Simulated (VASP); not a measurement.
Given:

```
CELL_PARAMETERS angstrom
      4.51286     0.00000     0.00000
     -2.25643     3.90825     0.00000
      0.00000     0.00000     7.73990
ATOMIC_POSITIONS crystal
  Sr 0.00000 0.00000 0.00000
  Zn 0.66667 0.33333 0.36615
  Zn 0.33333 0.66667 0.63385
  Sb 0.33333 0.66667 0.27203
  Sb 0.66667 0.33333 0.72797
```

Computed with PBE GGA + U (Dudarev), VASP's PBE PAW potentials (set 64) (plane waves; VASP). Settings: 400 eV cut-off, 7×7×4 Γ-centred mesh, first-order Methfessel-Paxton smearing of 0.10 eV, potentials Sr_sv Zn Sb, U − J: Zn 5.00 eV.

Give the force on each atom (eV/Å).

| atom | Fx | Fy | Fz |
|---|---|---|---|
| Sr1 | 0.000 | 0.000 | 0.000 |
| Zn2 | 0.000 | 0.000 | 0.032 |
| Zn3 | 0.000 | 0.000 | -0.032 |
| Sb4 | 0.000 | 0.000 | -0.051 |
| Sb5 | 0.000 | 0.000 | 0.051 |

Give the stress tensor in GPa (positive for a compressed cell).

```
0.96  0.00  0.00
0.00  0.96  0.00
0.00  0.00  0.29
```
The pressure is its mean diagonal, 0.74 GPa.

The structure comes from a computed database's SrZn2Sb2 entry (P-3m1); how it stands against other phases isn't given here. The cell was not relaxed at this level. The run is one of a series of settings (LDAU = .TRUE., LDAUJ = 0 0 0, LDAUL = -1 2 -1, LDAUTYPE = 2, LDAUU = 0 5.0 0, LMAXMIX = 2 against the base run), some of them coarse on purpose.
